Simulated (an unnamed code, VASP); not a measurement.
# Ga4As3P in two plane-wave programs

Aim: how closely do two programs agree when they are given the same cell, functional and k mesh? The cell is generated by rule, not measured, and may not be a known phase. The cell is taken from a series of runs on this material, whose earlier steps may have relaxed, scaled, displaced or heated it; both programs get it as it stands.

Main program and level: unnamed code; plane waves, with VASP 6.6.1 beside it; PBEsol.

The structure was built from a prototype and need not be the compound's stable phase.

### 1. The structure

It takes space group P-4m2 (No. 115, tetragonal). Conventional cell: a = 3.960 Å, b = 3.960 Å, c = 11.200 Å, α = 90.00°, β = 90.00°, γ = 90.00°. As has 4 Ga at 2.42 Å nearest. Nearest to As lie 4 Ga at 2.42 Å. Nearest to Ga lie 2 As at 2.42 Å and 2 P at 2.42 Å. Nearest to Ga lie 4 As at 2.42 Å. P has 4 Ga at 2.42 Å nearest. Farther neighbours are not listed.

As a file:

```cif
data_structure
_symmetry_space_group_name_H-M 'P 1'
_symmetry_Int_Tables_number 1
_cell_length_a 3.9598
_cell_length_b 3.9598
_cell_length_c 11.2000
_cell_angle_alpha 90.000
_cell_angle_beta 90.000
_cell_angle_gamma 90.000
_cell_volume 175.62
loop_
_atom_site_label
_atom_site_type_symbol
_atom_site_fract_x
_atom_site_fract_y
_atom_site_fract_z
_atom_site_occupancy
As1 As 0.00000 0.50000 0.37500 1
As2 As 0.50000 0.00000 0.62500 1
As3 As 0.00000 0.50000 0.87500 1
Ga4 Ga 0.00000 0.00000 0.00000 1
Ga5 Ga 0.50000 0.50000 0.25000 1
Ga6 Ga 0.00000 0.00000 0.50000 1
Ga7 Ga 0.50000 0.50000 0.75000 1
P8 P 0.50000 0.00000 0.12500 1
```

### 2. VASP: single point, PBEsol

A single point takes one fixed geometry, so differences don't come from the geometry; what else differs is listed under the comparison.

Lines of VASP's logs that name or quote its potential files are left out.

The input, INCAR:

```
SYSTEM = Ga4As3P
PREC = Accurate
ENCUT = 500
EDIFF = 1E-06
NELM = 120
ISMEAR = 0
SIGMA = 0.1
LREAL = .FALSE.
ALGO = Normal
GGA = PS
NBANDS = 44
LORBIT = 11
LWAVE = .FALSE.
LCHARG = .FALSE.
ISIF = 2
LASPH = .TRUE.
GGA_COMPAT = .FALSE.
EFERMI = MIDGAP
KPAR = 2
```

The input, POSCAR:

```
Ga4As3P
1.0
    2.8000000000      2.8000000000      0.0000000000
   -2.8000000000      2.8000000000      0.0000000000
    0.0000000000      0.0000000000     11.2000000000
As Ga P
3 4 1
Direct
    1.0000000000      0.5000000000      0.3750000000
    0.5000000000      0.0000000000      0.6250000000
    1.0000000000      0.5000000000      0.8750000000
    1.0000000000      0.0000000000      1.0000000000
    0.5000000000      0.5000000000      0.2500000000
    1.0000000000      0.0000000000      0.5000000000
    0.5000000000      0.5000000000      0.7500000000
    0.5000000000      0.0000000000      0.1250000000
```

The input, KPOINTS:

```
Automatic mesh
0
Gamma
4 4 2
0 0 0
```

PAW data sets: As, Ga_d and P (PBE family, release 64).

Started as:

```console
$ mpirun -np 2 vasp_std
```

Numbers of over 12 decimals in the logs are rounded to 6 here.

Log:

```text
[banner, memory and clock lines left out]
running    2 mpi-ranks, on    1 nodes
 distrk:  each k-point on    1 cores,    2 groups
 distr:  one band on    1 cores,    1 groups

 POSCAR found type information on POSCAR AsGaP
 POSCAR found :  3 types and       8 ions
|                                                                             |
|               ----> ADVICE to this user running VASP <----                  |
|                                                                             |
|     You enforced a specific xc type in the INCAR file but a different       |
|     [... a line on the potential file left out ...]
|     I HOPE YOU KNOW WHAT YOU ARE DOING!                                     |
|                                                                             |

 LDA part: xc-table for (Slater+PW92), standard interpolation
 POSCAR, INCAR and KPOINTS ok, starting setup
 FFT: planning ... GRIDC
 FFT: planning ... GRID_SOFT
 FFT: planning ... GRID
 WAVECAR not read
 entering main loop
       N       E                     dE             d eps       ncg     rms          rms(c)
DAV:   1     0.622144671007E+03    0.62214E+03   -0.32150E+04  1128   0.229E+03
DAV:   2     0.634695242719E+02   -0.55868E+03   -0.54295E+03  1136   0.585E+02
DAV:   3    -0.314839145175E+02   -0.94953E+02   -0.92304E+02  1220   0.173E+02
DAV:   4    -0.375847883714E+02   -0.61009E+01   -0.60598E+01  1264   0.436E+01
DAV:   5    -0.377626310847E+02   -0.17784E+00   -0.17759E+00  1348   0.740E+00    0.666E+00
DAV:   6    -0.369774667108E+02    0.78516E+00   -0.14297E+00  1488   0.144E+01    0.378E+00
DAV:   7    -0.368467751321E+02    0.13069E+00   -0.72574E-01  1260   0.402E+00    0.108E+00
DAV:   8    -0.368438651383E+02    0.29100E-02   -0.15307E-01  1312   0.412E+00    0.256E-01
DAV:   9    -0.368436721172E+02    0.19302E-03   -0.16712E-02  1328   0.178E+00    0.111E-01
DAV:  10    -0.368438494585E+02   -0.17734E-03   -0.31216E-03  1244   0.521E-01    0.688E-02
DAV:  11    -0.368440065990E+02   -0.15714E-03   -0.57004E-04  1528   0.207E-01    0.382E-02
DAV:  12    -0.368440482269E+02   -0.41628E-04   -0.98817E-05  1228   0.129E-01    0.139E-02
DAV:  13    -0.368440472545E+02    0.97239E-06   -0.31097E-05  1400   0.646E-02    0.423E-03
DAV:  14    -0.368440478307E+02   -0.57627E-06   -0.48087E-06  1160   0.196E-02
   1 F= -.36844048E+02 E0= -.36844048E+02  d E =-.184761E-08
```

Hardware: 2 MPI ranks of AMD EPYC 7R43 (Zen 3), shared host.

Parts of OUTCAR (step 2):

```text
ion  position               nearest neighbor table
   1  0.000  0.500  0.375-   5 2.42   6 2.42   6 2.42   5 2.42
   2  0.500  0.000  0.625-   6 2.42   7 2.42   7 2.42   6 2.42
   3  0.000  0.500  0.875-   4 2.42   7 2.42   4 2.42   7 2.42
   4  0.000  0.000  0.000-   3 2.42   8 2.42   3 2.42   8 2.42
   5  0.500  0.500  0.250-   1 2.42   8 2.42   8 2.42   1 2.42
   6  0.000  0.000  0.500-   1 2.42   2 2.42   1 2.42   2 2.42
   7  0.500  0.500  0.750-   2 2.42   3 2.42   2 2.42   3 2.42
   8  0.500  0.000  0.125-   4 2.42   5 2.42   5 2.42   4 2.42

  LATTYP: Found a simple tetragonal cell.
 ALAT       =     3.9597979746
 C/A-ratio  =     2.8284271247

 Subroutine GETGRP returns: Found  8 space group operations
 (whereof  4 operations were pure point group operations)

The static configuration has the point symmetry C_2v.
 The point group associated with its full space group is D_2d.

 Found     12 irreducible k-points:

   k-points           NKPTS =     12   k-points in BZ     NKDIM =     12   number of bands    NBANDS=     44

   dimension x,y,z NGX =    30 NGY =   30 NGZ =   84
   dimension x,y,z NGXF=    60 NGYF=   60 NGZF=  168

   ENCUT  =  500.0 eV  36.75 Ry    6.06 a.u.   7.22  7.22 20.42*2*pi/ulx,y,z

   NELECT =      72.0000    total number of electrons

 k-points in reciprocal lattice and weights: Automatic mesh
   0.00000000  0.00000000  0.00000000       0.031
   0.25000000  0.00000000  0.00000000       0.125
   0.50000000  0.00000000  0.00000000       0.062
   0.25000000  0.25000000  0.00000000       0.125
   0.50000000  0.25000000  0.00000000       0.125
   0.50000000  0.50000000  0.00000000       0.031
   0.00000000  0.00000000  0.50000000       0.031
   0.25000000  0.00000000  0.50000000       0.125
   0.50000000  0.00000000  0.50000000       0.062
   0.25000000  0.25000000  0.50000000       0.125
   0.50000000  0.25000000  0.50000000       0.125
   0.50000000  0.50000000  0.50000000       0.031

 average (electrostatic) potential at core
       1 -49.9360       2 -49.9434       3 -49.9360       4 -65.9443       5 -65.9443
       6 -66.0141       7 -66.0141       8 -84.0757

 E-fermi :   4.4127

 k-point     1 :       0.0000    0.0000    0.0000
  band No.  band energies     occupation
    ...
     32       2.3255      2.00000
     33       2.3255      2.00000
     34       4.0092      2.00000
     35       4.0215      2.00000
     36       4.0215      2.00000
     37       4.7933      0.00000
     38       5.3953      0.00000
     39       5.6175      0.00000
     40       5.9247      0.00000
     41       5.9814      0.00000
    ...

 k-point     2 :       0.2500    0.0000    0.0000
  band No.  band energies     occupation
    ...
     32       2.2469      2.00000
     33       2.5342      2.00000
     34       2.5922      2.00000
     35       2.6283      2.00000
     36       3.7433      2.00000
     37       5.9261      0.00000
     38       6.2869      0.00000
     39       6.3535      0.00000
     40       6.4542      0.00000
     41       8.0636      0.00000
    ...

 k-point     3 :       0.5000    0.0000    0.0000
  band No.  band energies     occupation
    ...
     32       2.8224      2.00000
     33       2.8464      2.00000
     34       2.8571      2.00000
     35       2.8854      2.00000
     36       2.9116      2.00000
     37       5.0917      0.00000
     38       5.1163      0.00000
     39       6.7480      0.00000
     40       6.8325      0.00000
     41       8.5663      0.00000
    ...

  Total        0.8523392      0.8523392     -0.4096279      0.0000000      0.0000000      0.0000000
  in kB        7.7760487      7.7760487     -3.7371117      0.0000000      0.0000000      0.0000000
  external PRESSURE =       3.9383286 kB  Pullay stress =       0.0000000 kB

  energy-cutoff  :      500.00
  volume of cell :      175.62
      direct lattice vectors                 reciprocal lattice vectors
     2.800000000  2.800000000  0.000000000     0.178571429  0.178571429  0.000000000
    -2.800000000  2.800000000  0.000000000    -0.178571429  0.178571429  0.000000000
     0.000000000  0.000000000 11.200000000     0.000000000  0.000000000  0.089285714

 POSITION                                       TOTAL-FORCE (eV/Angst)
 -----------------------------------------------------------------------------------
     -1.40000      1.40000      4.20000        -0.000000     -0.000000     -0.050897
      1.40000      1.40000      7.00000        -0.000000     -0.000000     -0.000000
     -1.40000      1.40000      9.80000        -0.000000     -0.000000      0.050897
      0.00000      0.00000      0.00000         0.000000     -0.000000      0.703261
      0.00000      2.80000      2.80000         0.000000      0.000000     -0.703261
      0.00000      0.00000      5.60000        -0.000000      0.000000     -0.009548
      0.00000      2.80000      8.40000        -0.000000     -0.000000      0.009548
      1.40000      1.40000      1.40000        -0.000000     -0.000000     -0.000000
 -----------------------------------------------------------------------------------
    total drift:                               -0.000000      0.000000      0.000000

  FREE ENERGIE OF THE ION-ELECTRON SYSTEM (eV)
  ---------------------------------------------------
  free  energy   TOTEN  =       -36.8440478307 eV

  energy  without entropy=      -36.8440478289  energy(sigma->0) =      -36.84404783

 total charge
# of ion       s       p       d       tot
------------------------------------------
    1        1.204   1.623   0.033   2.859
    2        1.204   1.623   0.033   2.860
    3        1.204   1.623   0.033   2.859
    4        0.867   0.805   9.999  11.670
    5        0.867   0.805   9.999  11.670
    6        0.877   0.837  10.001  11.714
    7        0.877   0.837  10.001  11.714
    8        1.020   1.467   0.000   2.486
--------------------------------------------------
tot          8.118   9.617  40.097  57.832

[... 3 further parts left out ...]
```

The run ends at a pressure of 0.39 GPa, with forces up to 0.70 eV/Å.

### 3. The unnamed code: single point, PBEsol

The unnamed code runs on its default PAW (the set named soft_2) files.

The same cell, functional, mesh and smearing now go to the unnamed code, which takes its cutoff from its data sets.

The input, input.yaml:

```yaml
crystal:
  lattice:
    - [2.8, 2.8, 0.0]
    - [-2.8, 2.8, 0.0]
    - [0.0, 0.0, 11.2]
  atoms:
    - { symbol: As, position: [1.0, 0.5, 0.375] }
    - { symbol: As, position: [0.5, 1.0, 0.625] }
    - { symbol: As, position: [1.0, 0.5, 0.875] }
    - { symbol: Ga, position: [0.0, 0.0, 0.0] }
    - { symbol: Ga, position: [0.5, 0.5, 0.25] }
    - { symbol: Ga, position: [0.0, 0.0, 0.5] }
    - { symbol: Ga, position: [0.5, 0.5, 0.75] }
    - { symbol: P, position: [0.5, 1.0, 0.125] }
kpoints:
  mp_grid: { grid: [4, 4, 2] }
hamiltonian:
  xc: pbesol
scf:
  occupations: { method: gaussian, width: 0.1 }
output:
  forces: true
  stress: true
  eigenvalues: true
```

Started as:

```console
$ dft run input.yaml --threads 8 --pin off --max-ram 14336MiB --backend cpu --events-out ev --progress --plain --runs-dir out
```

Log:

```text
Engine: dft, aarch64-unknown-linux-gnu
Pseudopotentials: kind: paw
Pseudopotential: As, paw, valence charge 15, recommended cutoff 420 eV (normal), As.paw
Pseudopotential: Ga, paw, valence charge 13, recommended cutoff 420 eV (normal), Ga.paw
Pseudopotential: P, paw, valence charge 5, recommended cutoff 420 eV (normal), P.paw
Functional definition: PBEsol
  exchange = pbesol_x
  correlation = pbesol_c
Crystal: 8 atoms, lattice volume = 175.616 Å³
Basis set: ecut = 420 eV, 3413 PW (Γ), exchange–correlation on 54×54×150 points (8 copies of the dense FFT grid, shifted against one another)
Bands: 62, of which v1, the nominal top of the filled ones, is band 51 counted from 1 (50 counted from 0)
Symmetry: 8 space group operations
Space group: P-4m2 (ITA 115), of the structure as read, at distance tolerance 5.6e-5 Å
k-points: 12 of 32
Non-local potential: As, projectors of the file, l = 0: 2, l = 1: 2, l = 2: 3, l = 3: 1
Non-local potential: Ga, projectors of the file, l = 0: 2, l = 1: 2, l = 2: 3, l = 3: 1
Non-local potential: P, projectors of the file, l = 0: 2, l = 1: 2, l = 2: 2
PAW form: soft (Blöchl's): semilocal exchange-correlation on the pseudo side does not see the compensation charge
PAW frozen core: As, regenerated for the run's functional, and the local potential with it (the file was generated under x = pbe(κ = 0.804, μ = 0.219515), c = pbe(β = 0.066725))
PAW frozen core: Ga, regenerated for the run's functional, and the local potential with it (the file was generated under x = pbe(κ = 0.804, μ = 0.219515), c = pbe(β = 0.066725))
PAW frozen core: P, regenerated for the run's functional, and the local potential with it (the file was generated under x = pbe(κ = 0.804, μ = 0.219515), c = pbe(β = 0.066725))
PAW one-centre angular grid: As, 590 points (default); XC on 64 Gauss nodes
PAW one-centre angular grid: Ga, 590 points (default); XC on 64 Gauss nodes
PAW one-centre angular grid: P, 110 points (default); XC on 64 Gauss nodes
Initial density: superposition of atomic densities (neutral atoms: chi_scale 0, normalization atom), corrected by the library's trained network
Initial wavefunctions: pseudopotential atomic-orbital guess
Functional: x = pbesol(κ = 0.804, μ = 0.123457), c = pbesol(β = 0.046)
SCF iter   1: F=—  HF=-30154.299287 eV  |F-HF|=—  |Δ(HF+E_count)|=         —  Δρ=2.90e-3  dr2=2.56e-2  ethr=1.77e-3  ⟨swp⟩=6.7  Hψ=2798  notcnv=0  defer=2
preconditioner: auto → Resta (q_TF=auto, 2.492 Å⁻¹)  ε∞=3.7  [insulator: Δε(μ)=0.751 eV  Ē_g=14.444 eV  σ=0.100 eV  W_gap=1.00  n_scr=48 (ndim 8)  ℏωp=23.8 eV  f_vac=0.064  D(μ)=0.00/eV (n_scr^D=0)  ε∞_Penn≈3.7]
SCF iter   2: F=—  HF=-30154.286430 eV  |F-HF|=—  |Δ(HF+E_count)|=   1.29e-2  Δρ=1.55e-3  dr2=5.77e-3  ethr=2.51e-5  ⟨swp⟩=2.7  Hψ=1403  notcnv=0  defer=5
SCF iter   3: F=—  HF=-30154.285788 eV  |F-HF|=—  |Δ(HF+E_count)|=   6.43e-4  Δρ=6.25e-4  dr2=8.48e-4  ethr=5.66e-6  ⟨swp⟩=2.0  Hψ=1112  notcnv=0  defer=4
automatic band count: iteration 3 solves 61 bands in place of 62: the levels show a gap, and the empty bands left out lie too high to hold charge; the band table lists the bands solved (type scf.n_extra_bands for more)
SCF iter   4: F=—  HF=-30154.285582 eV  |F-HF|=—  |Δ(HF+E_count)|=   2.06e-4  Δρ=2.62e-4  dr2=2.11e-4  ethr=8.31e-7  ⟨swp⟩=2.0  Hψ=1112  notcnv=0  defer=4
SCF iter   5: F=—  HF=-30154.285620 eV  |F-HF|=—  |Δ(HF+E_count)|=   3.81e-5  Δρ=1.02e-4  dr2=2.33e-5  ethr=2.07e-7  ⟨swp⟩=2.0  Hψ=1112  notcnv=0  defer=4
SCF iter   6: F=—  HF=-30154.285644 eV  |F-HF|=—  |Δ(HF+E_count)|=   2.40e-5  Δρ=2.66e-5  dr2=3.02e-6  ethr=2.28e-8  ⟨swp⟩=2.0  Hψ=886  notcnv=0  defer=4
SCF iter   7: F=—  HF=-30154.285645 eV  |F-HF|=—  |Δ(HF+E_count)|=   8.63e-7  Δρ=9.18e-6  dr2=2.15e-7  ethr=2.96e-9  ⟨swp⟩=2.2  Hψ=1303  notcnv=0  defer=4
SCF iter   8: F=-30154.285645 eV  HF=-30154.285645 eV  |F-HF|=1.54e-8  |Δ(HF+E_count)|=   1.40e-7  Δρ=2.81e-6  dr2=1.10e-8  ethr=9.80e-11  ⟨swp⟩=9.8  Hψ=3518  notcnv=0
SCF 1 converged in 8 iterations: F = -30154.285645 eV  dr2 = 1.10e-8
  greatest PAW one-centre occupation: 0.999 electrons in one spin orbital (limit 2), on the As atom at site 1 (counted from 0), in its partial waves of l = 2
SCF converged after 8 iterations
Free energy (F): -30154.285645 eV
Harris-Foulkes:  -30154.285645 eV  (|F-HF|=1.54e-8)
Internal energy: -30154.285645 eV  (E = F + TS)
E sigma→0 (E₀):  -30154.285645 eV
Fermi energy:    8.241242 eV
--- Per-component energies (eV) ---
  E_band       = -1009.884682
  E_kinetic    = 845.020999
  E_local      = -14710.302965  (includes V_loc(G=0)·N_el)
  E_nonlocal   = -266.293162
  E_hartree    = 7307.680361
  E_xc         = -571.336856
  E_vxc        = -531.302648  (∫ρ·V_xc dr)
  E_paw        = -13732.884379  (= ΣΔE_a)
  E_vpaw       = -962.364246  (= ΣTr[D̂ρ^β])
  E_aug_tail   = -0.000416  (compensation charges beyond the density's cutoff)
  E_ewald      = -9032.566520
  E_core_change = 6.397293  (= ΣΔE_core)
  E_smearing   = -0.000000  (= −TS)
  E_closure    = -0.000000  (closes the sum)
  Σ components = -30154.285645   (vs F -30154.285645, Δ=0.00e0)
--- Forces (eV/Å), atoms counted from 1 ---
  atom   1  As    -0.00000000     0.00000000    -0.05011515
  atom   2  As    -0.00000000     0.00000000     0.00000000
  atom   3  As    -0.00000000    -0.00000000     0.05011515
  atom   4  Ga    -0.00000000     0.00000000     0.68572499
  atom   5  Ga    -0.00000000    -0.00000000    -0.68572499
  atom   6  Ga    -0.00000000     0.00000000    -0.00947981
  atom   7  Ga     0.00000000    -0.00000000     0.00947981
  atom   8  P     -0.00000000    -0.00000000     0.00000000
  max |Σ_I F_I| component: 1.11e-16 eV/Å
--- Stress (GPa, compression-positive) ---
        0.682348       0.000000       0.000000
        0.000000       0.682348      -0.000000
        0.000000      -0.000000      -0.466631
  P = ⅓ Tr σ = 0.2994 GPa (2.994 kbar)
--- Band table (eV; the first three rows and the last of 12) ---
  k-point 0: bands = [... 47 lower, 6.1644, 7.8442, 7.8564, 7.8564, 8.6151, 9.2349, 9.4590, 9.7655, ... 6 higher]
  k-point 1: bands = [... 47 lower, 7.1424, 7.1424, 7.2359, 7.2359, 9.2327, 9.2692, 10.0458, 10.1249, ... 6 higher]
  k-point 2: bands = [... 47 lower, 6.3727, 6.4304, 6.4671, 7.5788, 9.7659, 10.1218, 10.1865, 10.2842, ... 6 higher]
  k-point 11: bands = [... 47 lower, 4.7141, 4.7415, 4.7550, 4.7851, 10.2920, 10.3740, 10.3780, 10.3802, ... 6 higher]
```

Elapsed: 1.5 s, on 8 threads of Arm Neoverse V2, shared host; peak memory 0.67 GiB.

In the SCF lines HF is the Harris–Foulkes energy and dr2 the Hartree energy of the density residual, in eV; the loop may stop once dr2 is under the threshold and the program's other checks hold. Hψ counts applications of the Hamiltonian.

The run ends at a pressure of 0.30 GPa, with forces up to 0.69 eV/Å.

### 4. Comparison

Known differences besides the potentials themselves: the data sets hold 102 valence electrons in the unnamed code (on its default PAW (the set named soft_2) files) and 72 in VASP; the cutoff is 420 eV in the unnamed code and 500 eV in VASP; the unnamed code makes its cores anew for this functional, VASP keeps those of its PBE data sets. Total energies have different zeros and are not compared.

Compared:

| quantity | unnamed code | VASP | difference |
| --- | --- | --- | --- |
| pressure (GPa) | 0.30 | 0.39 | -0.09 |
| gap on the k mesh (eV) | 0.759 | 0.772 | -0.013 |

Forces (eV/Å; atoms numbered as in POSCAR):

| atom | unnamed code x, y, z | VASP x, y, z |
| --- | --- | --- |
| As1 | 0.000, 0.000, -0.050 | 0.000, 0.000, -0.051 |
| As2 | 0.000, 0.000, 0.000 | 0.000, 0.000, 0.000 |
| As3 | 0.000, 0.000, 0.050 | 0.000, 0.000, 0.051 |
| Ga4 | 0.000, 0.000, 0.686 | 0.000, 0.000, 0.703 |
| Ga5 | 0.000, 0.000, -0.686 | 0.000, 0.000, -0.703 |
| Ga6 | 0.000, 0.000, -0.009 | 0.000, 0.000, -0.010 |
| Ga7 | 0.000, 0.000, 0.009 | 0.000, 0.000, 0.010 |
| P8 | 0.000, 0.000, 0.000 | 0.000, 0.000, 0.000 |

The forces differ by 5.1 meV/Å r.m.s., which is 2.5 % of the r.m.s. force of 0.204 eV/Å (both taken over all components). A gap on the mesh is an upper bound, since the band edges may lie between its points.

### 5. Outcome

| Item | Value |
| --- | --- |
| r.m.s. force difference (single point, PBEsol) | 2.5 % of the r.m.s. force |

The r.m.s. force difference is 2.5 % of the r.m.s. force (single point, PBEsol), within the 3 % picked in this series as the mark of a large difference. The data sets hold unlike numbers of valence electrons (102 in the unnamed code and 72 in VASP), so part of the differences may come from the potentials. How closely two codes agree says nothing of how well the functional describes the real material.

[Lines on the potential files, build, host, timing and source positions are cut from VASP's logs without a mark.]

[Logs are printed without paths, hosts, clocks, repeated set-up lines and the standing remarks that a program may print on its own settings, such as how far it seeks lower states.]

[Hosts, paths, dates, database ids (printed as entryN), source tags and the programs' standing remarks are cut or masked in the printed files.]

[VASP runs that did not converge can be left out without a line of their own.]
